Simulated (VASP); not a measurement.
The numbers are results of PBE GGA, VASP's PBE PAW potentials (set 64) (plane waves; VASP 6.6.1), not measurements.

VASP input:

### POSCAR
```
Ir(210) slab
1
    4.7420032037     0.0000000000     0.0000000000
    3.1613358052     3.5344803633    -0.0000000000
   -0.0000000000    -0.0000000000    30.7081484779
Ir
18
Direct
  0.4502303374   0.4502303374   0.2652733282
  0.7514604111   0.7514604111   0.2896407708
  0.0531829985   0.0531829985   0.3143180973
  0.3462523876   0.3462523876   0.3450035941
  0.6470912627   0.6470912627   0.3734417789
  0.9500744467   0.9500744467   0.4004180628
  0.2496434185   0.2496434185   0.4294906583
  0.5505382217   0.5505382217   0.4576657492
  0.8511188393   0.8511188393   0.4851637793
  0.1488811607   0.1488811607   0.5148362207
  0.4494617783   0.4494617783   0.5423342508
  0.7503565815   0.7503565815   0.5705093417
  0.0499255533   0.0499255533   0.5995819372
  0.3529087373   0.3529087373   0.6265582211
  0.6537476124   0.6537476124   0.6549964059
  0.9468170015   0.9468170015   0.6856819027
  0.2485395889   0.2485395889   0.7103592292
  0.5497696626   0.5497696626   0.7347266718
```

KPOINTS:
```
Automatic mesh
0
Gamma
8 8 1
0 0 0
```

INCAR:
```
EDIFFG = -0.03   ! ionic stop
ISIF = 2
NSW = 120
NELMIN = 4
NELM = 100
DIPOL = 0.5 0.5 0.5
LMAXMIX = 6
ISMEAR = 1   ! Methfessel-Paxton
LREAL = Auto
GGA = PE
LWAVE = T
LDIPOL = T
ALGO = Normal   ! blocked Davidson
LASPH = T   ! aspherical one-centre terms
IBRION = 2   ! conjugate gradients
ENCUT = 400   ! plane-wave cut-off (eV)
EDIFF = 1E-5   ! SCF stop (eV)
SYSTEM = Ir(210) slab
SIGMA = 0.1   ! width (eV)
PREC = Normal
LCHARG = F
IDIPOL = 3
```

POTCAR, in this order: Ir (PBE.64 set). Program: vasp_std.

Output

File OSZICAR:
```
...
DAV:   7    -0.303091304573E+03   -0.14075E+03   -0.62113E+02  8108   0.161E+02    0.100E+02
DAV:   8    -0.244175535599E+03    0.58916E+02   -0.20615E+02  6363   0.544E+01    0.831E+01
DAV:   9    -0.220747930007E+03    0.23428E+02   -0.12421E+02  6772   0.673E+01    0.616E+01
DAV:  10    -0.151039945484E+03    0.69708E+02   -0.10247E+02  7633   0.580E+01    0.155E+01
DAV:  11    -0.154011923065E+03   -0.29720E+01   -0.67940E+01  6452   0.349E+01    0.166E+01
DAV:  12    -0.153132489384E+03    0.87943E+00   -0.88419E+00  6474   0.201E+01    0.107E+01
DAV:  13    -0.153537844286E+03   -0.40535E+00   -0.12252E+00  6723   0.664E+00    0.980E+00
DAV:  14    -0.153417867940E+03    0.11998E+00   -0.22342E-01  6371   0.338E+00    0.824E+00
DAV:  15    -0.153385305227E+03    0.32563E-01   -0.76238E-01  6443   0.574E+00    0.613E+00
DAV:  16    -0.153185894459E+03    0.19941E+00   -0.19051E-01  6267   0.273E+00    0.482E+00
DAV:  17    -0.153138262719E+03    0.47632E-01   -0.20847E-02  6427   0.859E-01    0.435E+00
DAV:  18    -0.152993506777E+03    0.14476E+00   -0.88682E-02  7825   0.201E+00    0.288E+00
DAV:  19    -0.152950680763E+03    0.42826E-01   -0.42466E-02  6123   0.114E+00    0.184E+00
DAV:  20    -0.152942737048E+03    0.79437E-02   -0.17080E-02  6290   0.782E-01    0.139E+00
DAV:  21    -0.152934401306E+03    0.83357E-02   -0.59654E-03  6547   0.490E-01    0.830E-01
DAV:  22    -0.152929384807E+03    0.50165E-02   -0.63275E-03  7578   0.530E-01    0.470E-01
DAV:  23    -0.152928179973E+03    0.12048E-02   -0.39859E-03  6409   0.343E-01    0.160E-01
DAV:  24    -0.152928259123E+03   -0.79150E-04   -0.16340E-03  6426   0.226E-01    0.182E-01
DAV:  25    -0.152928090362E+03    0.16876E-03   -0.11406E-03  6844   0.287E-01    0.830E-02
DAV:  26    -0.152928122290E+03   -0.31929E-04   -0.79724E-05  4985   0.347E-02    0.691E-02
DAV:  27    -0.152928142026E+03   -0.19735E-04   -0.16944E-04  5849   0.100E-01    0.308E-02
DAV:  28    -0.152928191526E+03   -0.49500E-04   -0.33379E-05  3120   0.396E-02    0.265E-02
DAV:  29    -0.152928203569E+03   -0.12043E-04   -0.81786E-06  2288   0.201E-02    0.181E-02
DAV:  30    -0.152928225738E+03   -0.22169E-04   -0.41326E-06  2374   0.693E-03    0.214E-02
DAV:  31    -0.152928239549E+03   -0.13811E-04   -0.20597E-06  2284   0.836E-03    0.185E-02
DAV:  32    -0.152928284351E+03   -0.44802E-04   -0.10663E-05  2754   0.928E-03    0.107E-02
DAV:  33    -0.152928291711E+03   -0.73604E-05   -0.25685E-06  2399   0.631E-03
   1 F= -.15292829E+03 E0= -.15293057E+03  d E =-.152928E+03
       N       E                     dE             d eps       ncg     rms          rms(c)
DAV:   1    -0.152928843587E+03   -0.55924E-03   -0.17338E-01  4084   0.110E+00    0.552E-02
DAV:   2    -0.152929249955E+03   -0.40637E-03   -0.28780E-03  6307   0.279E-01    0.116E-01
DAV:   3    -0.152929147402E+03    0.10255E-03   -0.70756E-04  6838   0.210E-01    0.104E-01
DAV:   4    -0.152929082195E+03    0.65207E-04   -0.96577E-05  5144   0.762E-02    0.570E-02
DAV:   5    -0.152929081538E+03    0.65768E-06   -0.23860E-05  2745   0.456E-02
   2 F= -.15292908E+03 E0= -.15293133E+03  d E =-.789826E-03
       N       E                     dE             d eps       ncg     rms          rms(c)
DAV:   1    -0.152927854868E+03    0.12273E-02   -0.15613E+00  4074   0.330E+00    0.172E-01
DAV:   2    -0.152931908670E+03   -0.40538E-02   -0.26599E-02  6339   0.874E-01    0.398E-01
DAV:   3    -0.152930507495E+03    0.14012E-02   -0.77261E-03  6865   0.696E-01    0.318E-01
DAV:   4    -0.152930061189E+03    0.44631E-03   -0.90784E-04  6414   0.206E-01    0.219E-01
DAV:   5    -0.152930016365E+03    0.44824E-04   -0.40675E-04  6769   0.149E-01    0.207E-01
DAV:   6    -0.152929695524E+03    0.32084E-03   -0.11104E-03  7403   0.236E-01    0.654E-02
DAV:   7    -0.152929647874E+03    0.47651E-04   -0.33892E-04  6538   0.121E-01    0.315E-02
DAV:   8    -0.152929657797E+03   -0.99237E-05   -0.40624E-05  3633   0.482E-02
   3 F= -.15292966E+03 E0= -.15293177E+03  d E =-.136609E-02
       N       E                     dE             d eps       ncg     rms          rms(c)
DAV:   1    -0.152929621156E+03    0.26718E-04   -0.12587E-01  4078   0.937E-01    0.561E-02
DAV:   2    -0.152930101146E+03   -0.47999E-03   -0.21781E-03  6210   0.264E-01    0.189E-01
DAV:   3    -0.152929847519E+03    0.25363E-03   -0.13174E-03  6243   0.310E-01    0.804E-02
DAV:   4    -0.152929765127E+03    0.82392E-04   -0.21560E-04  5792   0.985E-02    0.427E-02
DAV:   5    -0.152929757271E+03    0.78560E-05   -0.20355E-05  2982   0.341E-02
   4 F= -.15292976E+03 E0= -.15293190E+03  d E =-.146556E-02
       N       E                     dE             d eps       ncg     rms          rms(c)
DAV:   1    -0.152930046502E+03   -0.28138E-03   -0.22960E-01  4076   0.125E+00    0.685E-02
DAV:   2    -0.152930420922E+03   -0.37442E-03   -0.36412E-03  6096   0.280E-01    0.791E-02
DAV:   3    -0.152930443712E+03   -0.22790E-04   -0.56203E-04  6873   0.157E-01    0.111E-01
DAV:   4    -0.152930364891E+03    0.78821E-04   -0.29982E-04  5913   0.138E-01    0.529E-02
DAV:   5    -0.152930346655E+03    0.18236E-04   -0.73417E-05  3552   0.780E-02    0.509E-02
DAV:   6    -0.152930347362E+03   -0.70663E-06   -0.63176E-05  4503   0.539E-02
   5 F= -.15293035E+03 E0= -.15293250E+03  d E =-.590090E-03
       N       E                     dE             d eps       ncg     rms          rms(c)
DAV:   1    -0.152928368238E+03    0.19784E-02   -0.20669E+00  4074   0.376E+00    0.196E-01
DAV:   2    -0.152935803865E+03   -0.74356E-02   -0.39036E-02  6411   0.113E+00    0.631E-01
DAV:   3    -0.152931404726E+03    0.43991E-02   -0.13300E-02  6580   0.912E-01    0.286E-01
DAV:   4    -0.152931060640E+03    0.34409E-03   -0.14347E-03  6285   0.229E-01    0.202E-01
DAV:   5    -0.152930971961E+03    0.88680E-04   -0.50268E-04  6575   0.164E-01    0.187E-01
DAV:   6    -0.152930787687E+03    0.18427E-03   -0.87943E-04  7442   0.214E-01    0.977E-02
DAV:   7    -0.152930681204E+03    0.10648E-03   -0.73026E-04  6726   0.170E-01    0.548E-02
DAV:   8    -0.152930667789E+03    0.13415E-04   -0.23950E-04  6404   0.121E-01    0.535E-02
DAV:   9    -0.152930656181E+03    0.11608E-04   -0.29681E-05  2860   0.411E-02    0.365E-02
DAV:  10    -0.152930644749E+03    0.11432E-04   -0.17019E-05  2623   0.306E-02    0.126E-02
DAV:  11    -0.152930644595E+03    0.15411E-06   -0.13207E-05  2606   0.130E-02
   6 F= -.15293064E+03 E0= -.15293283E+03  d E =-.887323E-03
       N       E                     dE             d eps       ncg     rms          rms(c)
DAV:   1    -0.152930529264E+03    0.11548E-03   -0.24390E-01  4076   0.129E+00    0.675E-02
DAV:   2    -0.152931193837E+03   -0.66457E-03   -0.41255E-03  6377   0.342E-01    0.173E-01
DAV:   3    -0.152930883518E+03    0.31032E-03   -0.11228E-03  6579   0.267E-01    0.102E-01
DAV:   4    -0.152930827501E+03    0.56016E-04   -0.15398E-04  6070   0.856E-02    0.624E-02
DAV:   5    -0.152930817350E+03    0.10151E-04   -0.50180E-05  3992   0.577E-02    0.591E-02
DAV:   6    -0.152930800009E+03    0.17342E-04   -0.11335E-04  5691   0.756E-02    0.356E-02
DAV:   7    -0.152930785104E+03    0.14905E-04   -0.79285E-05  5237   0.611E-02    0.194E-02
DAV:   8    -0.152930780952E+03    0.41521E-05   -0.16706E-05  2337   0.352E-02
   7 F= -.15293078E+03 E0= -.15293295E+03  d E =-.102368E-02
       N       E                     dE             d eps       ncg     rms          rms(c)
DAV:   1    -0.152930792648E+03   -0.75441E-05   -0.23468E-01  4076   0.127E+00    0.581E-02
DAV:   2    -0.152931126315E+03   -0.33367E-03   -0.33967E-03  6012   0.267E-01    0.675E-02
DAV:   3    -0.152931169155E+03   -0.42841E-04   -0.31065E-04  6289   0.118E-01    0.118E-01
DAV:   4    -0.152931097335E+03    0.71821E-04   -0.60685E-05  3537   0.646E-02    0.741E-02
DAV:   5    -0.152931102963E+03   -0.56285E-05   -0.40142E-05  3613   0.484E-02
   8 F= -.15293110E+03 E0= -.15293331E+03  d E =-.322012E-03
```

### OUTCAR
```
------------------------ aborting loop because EDIFF is reached ----------------------------------------
  FORCE on cell =-STRESS in cart. coord.  units (eV):
  Direction    XX          YY          ZZ          XY          YZ          ZX
  --------------------------------------------------------------------------------------
  Total       -7.7613492     -5.9354110     -0.1170957     -1.0207307     -0.0579706     -0.1296239
  in kB      -24.1605468    -18.4765265     -0.3645109     -3.1774644     -0.1804586     -0.4035103
  external PRESSURE =     -14.3338614 kB  Pullay stress =       0.0000000 kB
  volume of cell :      514.68
      direct lattice vectors                 reciprocal lattice vectors
     4.742003204  0.000000000  0.000000000     0.210881342 -0.188618034  0.000000000
     3.161335805  3.534480363  0.000000000     0.000000000  0.282927021  0.000000000
     0.000000000  0.000000000 30.708148478     0.000000000  0.000000000  0.032564647
 POSITION                                       TOTAL-FORCE (eV/Angst)
 -----------------------------------------------------------------------------------
      3.55895      1.59161      8.15875         0.003459      0.001547      0.020176
      5.93822      2.65565      8.90610        -0.003452     -0.001544      0.011165
      0.41964      0.18767      9.66947         0.007478      0.003344     -0.007509
      2.73852      1.22470     10.60420        -0.007803     -0.003490      0.005017
      5.11441      2.28723     11.47695        -0.000526     -0.000235      0.007119
      7.50749      3.35745     12.30799         0.003820      0.001708     -0.004466
      1.97350      0.88257     13.19265        -0.002403     -0.001074      0.002419
      4.35075      1.94571     14.05739         0.005507      0.002463     -0.003808
      6.72498      3.00750     14.90255         0.005806      0.002596     -0.006163
      1.17836      0.52698     15.80560        -0.005806     -0.002596      0.006163
      3.55259      1.58877     16.65076        -0.005507     -0.002463      0.003808
      5.92984      2.65191     17.51550         0.002403      0.001074     -0.002419
      0.39585      0.17703     18.40015        -0.003820     -0.001708      0.004466
      2.78893      1.24725     19.23120         0.000526      0.000235     -0.007119
      5.16482      2.30978     20.10395         0.007803      0.003490     -0.005017
      7.48370      3.34681     21.03867        -0.007478     -0.003344      0.007509
      1.96512      0.87883     21.80205         0.003452      0.001544     -0.011165
      4.34439      1.94287     22.54940        -0.003459     -0.001547     -0.020176
 -----------------------------------------------------------------------------------
    total drift:                                0.000000      0.000000     -0.000000
  FREE ENERGIE OF THE ION-ELECTRON SYSTEM (eV)
  ---------------------------------------------------
  free  energy   TOTEN  =      -152.9311029634 eV

  energy  without entropy=     -152.9377321299  energy(sigma->0) =     -152.93331269

 reached required accuracy - stopping structural energy minimisation
```
(Selected blocks of OUTCAR.)

CONTCAR:
```
Ir(210) slab
   1.00000000000000
     4.7420032037000004    0.0000000000000000    0.0000000000000000
     3.1613358051999998    3.5344803633000001    0.0000000000000000
     0.0000000000000000    0.0000000000000000   30.7081484779000000
  Ir
    18
Direct
     0.4503094771912753    0.4503094771912753    0.2656868178638204
     0.7513560368478800    0.7513560368478800    0.2900240149289262
     0.0530965883966164    0.0530965883966164    0.3148829936041973
     0.3465017149137031    0.3465017149137031    0.3453220402552326
     0.6471205574945482    0.6471205574945482    0.3737429217311904
     0.9499138936091368    0.9499138936091368    0.4008055055227206
     0.2497039554394258    0.2497039554394258    0.4296139207346658
     0.5504953309695122    0.5504953309695122    0.4577738502947686
     0.8509038315214219    0.8509038315214219    0.4852962221950488
     0.1490961684785780    0.1490961684785780    0.5147037778049512
     0.4495046690304880    0.4495046690304880    0.5422261497052314
     0.7502960445605743    0.7502960445605743    0.5703860792653340
     0.0500861063908634    0.0500861063908634    0.5991944944772793
     0.3528794425054517    0.3528794425054517    0.6262570782688096
     0.6534982850862968    0.6534982850862968    0.6546779597447673
     0.9469034116033835    0.9469034116033835    0.6851170063958030
     0.2486439631521199    0.2486439631521199    0.7099759850710738
     0.5496905228087248    0.5496905228087248    0.7343131821361796
```

### OUTCAR
```
 val. band max:        2.5220303381   @ k =   0.5000   0.2500   0.0000

 cond. band min:       2.5339840855   @ k =   0.5000   0.0000   0.0000


 Fermi energy:         2.5286071047

 k-point     1 :       0.0000    0.0000    0.0000
  band No.  band energies     occupation
      1      -8.0721      2.00000
      2      -7.4779      2.00000
      3      -6.5779      2.00000
      4      -5.5292      2.00000
      5      -4.9070      2.00000
      6      -4.5334      2.00000
      7      -4.4168      2.00000
      8      -4.3669      2.00000
      9      -3.9817      2.00000
     10      -3.8638      2.00000
     11      -3.6333      2.00000
     12      -3.5347      2.00000
     13      -3.5151      2.00000
     14      -3.4064      2.00000
     15      -3.3870      2.00000
     16      -3.3837      2.00000
     17      -3.2615      2.00000
     18      -3.1614      2.00000
     19      -2.9609      2.00000
     20      -2.9146      2.00000
     21      -2.9056      2.00000
     22      -2.7289      2.00000
     23      -2.6785      2.00000
     24      -2.6660      2.00000
     25      -2.6370      2.00000
     26      -2.6153      2.00000
     27      -2.6094      2.00000
     28      -2.4847      2.00000
     29      -2.1390      2.00000
     30      -2.1364      2.00000
     31      -2.1353      2.00000
     32      -2.0794      2.00000
     33      -2.0211      2.00000
     34      -1.9257      2.00000
     35      -1.8574      2.00000
     36      -1.6671      2.00000
     37      -1.6406      2.00000
     38      -1.5985      2.00000
     39      -1.5714      2.00000
     40      -1.3289      2.00000
     41      -1.2733      2.00000
     42      -1.2385      2.00000
     43      -1.2158      2.00000
     44      -1.1165      2.00000
     45      -1.0838      2.00000
     46      -1.0034      2.00000
     47      -0.8376      2.00000
     48      -0.8318      2.00000
     49      -0.7900      2.00000
     50      -0.5121      2.00000
     51      -0.3085      2.00000
...
```

Unless said otherwise, spin-orbit coupling is left out, though it shifts the bands of the heavy elements here.

The cell is a thin slab with vacuum, built from Ir (fcc): (210) face.
